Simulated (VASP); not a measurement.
Consider the following.

```xyz
72
Lattice="4.8683 -8.4322 0.0000 4.8683 8.4322 0.0000 0.0000 0.0000 10.5563" Properties=species:S:1:pos:R:3 pbc="T T T"
Ga     1.6228    -0.9369     2.6391
Ga     1.6228     0.9369     0.0000
Ga     1.6228    -0.9369     7.9172
Ga     1.6228     0.9369     5.2781
Ga     3.2455     1.8738     2.6391
Ga     3.2455     3.7476     0.0000
Ga     3.2455     1.8738     7.9172
Ga     3.2455     3.7476     5.2781
Ga     4.8683     4.6845     2.6391
Ga     4.8683     6.5584     0.0000
Ga     4.8683     4.6845     7.9172
Ga     4.8683     6.5584     5.2781
Ga     3.2455    -3.7476     2.6391
Ga     3.2455    -1.8738     0.0000
Ga     3.2455    -3.7476     7.9172
Ga     3.2142    -1.8507     5.3255
Ga     4.8835    -0.9373     2.5982
Ga     4.8683     0.9369     0.0000
Ga     4.8683    -0.9369     7.9172
Ga     4.8175     0.9088     5.2781
Ga     6.4911     1.8738     2.6391
Ga     6.4911     3.7476     0.0000
Ga     6.4911     1.8738     7.9172
Ga     6.4911     3.7476     5.2781
Ga     4.8683    -6.5584     2.6391
Ga     4.8683    -4.6845     0.0000
Ga     4.8683    -6.5584     7.9172
Ga     4.8683    -4.6845     5.2781
Ga     6.4911    -3.7476     2.6391
Ga     6.4911    -1.8738     0.0000
Ga     6.4911    -3.7476     7.9172
Ga     6.5295    -1.9025     5.2964
Ga     8.1139    -0.9369     2.6391
Ga     8.1139     0.9369     0.0000
Ga     8.1139    -0.9369     7.9172
Ga     8.1139     0.9369     5.2781
N      1.5910    -0.9249     4.6161
N      1.6228     0.9369     1.9899
N      1.6228    -0.9369     9.9071
N      1.6228     0.9369     7.2680
N      3.2160     1.8907     4.6594
N      3.2455     3.7476     1.9899
N      3.2455     1.8738     9.9071
N      3.2455     3.7476     7.2680
N      4.8683     4.6845     4.6289
N      4.8683     6.5584     1.9899
N      4.8683     4.6845     9.9071
N      4.8683     6.5584     7.2680
N      3.2078    -3.7270     4.6377
N      3.2242    -1.8702     2.0212
N      3.2455    -3.7476     9.9071
N      3.2205    -1.9069     7.2281
N      4.8687     0.9125     1.9811
N      4.8683    -0.9369     9.9071
N      4.8481     0.9427     7.2815
N      6.4640     1.8647     4.6518
N      6.4911     3.7476     1.9899
N      6.4911     1.8738     9.9071
N      6.4911     3.7476     7.2680
N      4.8683    -6.5584     4.6289
N      4.8683    -4.6845     1.9899
N      4.8683    -6.5584     9.9071
N      4.8683    -4.6845     7.2680
N      6.5345    -3.7208     4.6218
N      6.4878    -1.9091     2.0383
N      6.4911    -3.7476     9.9071
N      6.5225    -1.8472     7.2593
N      8.1427    -0.9175     4.5906
N      8.1139     0.9369     1.9899
N      8.1139    -0.9369     9.9071
N      8.1139     0.9369     7.2680
S      4.8827    -0.9537     4.6702
```
Cell charge +1.

All values below come from PBE GGA, VASP's PBE PAW potentials (set 64) (plane waves; VASP 6.6.1). Numerical set-up: PREC = Normal, LREAL = Auto, ISYM = 0, NELECT = 288.0, EDIFF = 1E-5, 400 eV cut-off, 1×1×1 Γ-centred mesh, Gaussian smearing of 0.050 eV, potentials Ga N S.

At this cut-off the stress carries a Pulay error, which pulls relaxed volumes low. The cell is charged, with a uniform compensating background. The supercell is sampled at Γ alone, which is coarse: total energies, pressure and levels can be off, energies of defects by several tenths of an eV.

Question: The ions are relaxed. Predict the relaxed structure.

Answer: 
```xyz
72
Lattice="4.8683 -8.4322 0.0000 4.8683 8.4322 0.0000 0.0000 0.0000 10.5563" Properties=species:S:1:pos:R:3 pbc="T T T"
Ga     1.6194    -0.9387     2.6300
Ga     1.6135     0.9408     0.0161
Ga     1.5966    -0.9218     7.9438
Ga     1.6138     0.9407     5.2881
Ga     3.2435     1.8746     2.6296
Ga     3.2495     3.7483     0.0110
Ga     3.2200     1.8868     7.9443
Ga     3.2435     3.7467     5.2761
Ga     4.8674     4.6835     2.6408
Ga     4.8681     6.5538     0.0116
Ga     4.8672     4.6845     7.9238
Ga     4.8669     6.5590     5.2763
Ga     3.2405    -3.7489     2.6293
Ga     3.2164    -1.8901    10.5028
Ga     3.2435    -3.7754     7.9443
Ga     3.0217    -2.0009     5.3926
Ga     4.8676    -0.9401     2.2905
Ga     4.8663     0.9662    10.5047
Ga     4.8671    -0.9383     7.9195
Ga     4.8655     1.1915     5.3919
Ga     6.4867     1.8743     2.6288
Ga     6.4861     3.7485     0.0113
Ga     6.5128     1.8873     7.9442
Ga     6.4892     3.7470     5.2765
Ga     4.8658    -6.5570     2.6499
Ga     4.8682    -4.6908     0.0166
Ga     4.8660    -6.5559     7.9243
Ga     4.8667    -4.6887     5.2872
Ga     6.4944    -3.7482     2.6293
Ga     6.5194    -1.8900    10.5025
Ga     6.4910    -3.7759     7.9444
Ga     6.7128    -2.0024     5.3928
Ga     8.1158    -0.9389     2.6299
Ga     8.1193     0.9407     0.0164
Ga     8.1379    -0.9226     7.9435
Ga     8.1158     0.9402     5.2872
N      1.5943    -0.9326     4.6232
N      1.6202     0.9362     2.0046
N      1.6067    -0.9265     9.9131
N      1.6199     0.9381     7.2690
N      3.2259     1.8945     4.6232
N      3.2469     3.7469     1.9958
N      3.2280     1.8800     9.9135
N      3.2457     3.7469     7.2633
N      4.8668     4.6846     4.6309
N      4.8677     6.5555     1.9962
N      4.8679     4.6843     9.9082
N      4.8675     6.5576     7.2630
N      3.2328    -3.7719     4.6227
N      3.2123    -1.8923     1.9288
N      3.2454    -3.7659     9.9136
N      3.2224    -1.8853     7.3291
N      4.8651     0.9682     1.9304
N      4.8678    -0.9391     9.9112
N      4.8664     0.9593     7.3282
N      6.5049     1.8946     4.6227
N      6.4877     3.7468     1.9959
N      6.5051     1.8805     9.9137
N      6.4889     3.7472     7.2635
N      4.8653    -6.5571     4.6357
N      4.8675    -4.6818     2.0053
N      4.8662    -6.5569     9.9126
N      4.8670    -4.6822     7.2683
N      6.5003    -3.7727     4.6228
N      6.5225    -1.8917     1.9287
N      6.4906    -3.7660     9.9133
N      6.5121    -1.8858     7.3291
N      8.1391    -0.9328     4.6231
N      8.1110     0.9361     2.0048
N      8.1294    -0.9267     9.9128
N      8.1119     0.9376     7.2682
S      4.8674    -0.9384     4.5889
```
Cell charge +1.

Question: How much energy does the relaxation gain?

Answer: The energy (σ→0) changes by -54.9 meV/atom, in 17 ionic steps.

| step | E(σ→0) (eV) | max force (eV/Å) | pressure (GPa) | volume (Å³) |
|---|---|---|---|---|
| 1 | -428.0999 | 9.704 | 0.04 | 866.68 |
| 2 | -430.3977 | 3.378 | -0.57 | 866.68 |
| 3 | -431.5325 | 1.221 | -0.82 | 866.68 |
| 4 | -431.9219 | 0.525 | -1.01 | 866.68 |
| 5 | -431.9220 | 0.514 | -1.01 | 866.68 |
| 6 | -431.9949 | 0.195 | -1.03 | 866.68 |
| 7 | -431.9989 | 0.270 | -1.03 | 866.68 |
| 8 | -432.0262 | 0.139 | -1.05 | 866.68 |
| 9 | -432.0282 | 0.156 | -1.05 | 866.68 |
| 10 | -432.0398 | 0.100 | -1.07 | 866.68 |
| 11 | -432.0403 | 0.113 | -1.07 | 866.68 |
| 12 | -432.0463 | 0.059 | -1.06 | 866.68 |
| 13 | -432.0469 | 0.065 | -1.06 | 866.68 |
| 14 | -432.0490 | 0.050 | -1.07 | 866.68 |
| 15 | -432.0490 | 0.046 | -1.07 | 866.68 |
| 16 | -432.0498 | 0.032 | -1.06 | 866.68 |
| 17 | -432.0498 | 0.030 | -1.06 | 866.68 |

The cell is a supercell with a defect, built from GaN (wurtzite): S_N, charge +1. The run is not spin-polarised, so no state with unpaired spins was tried.
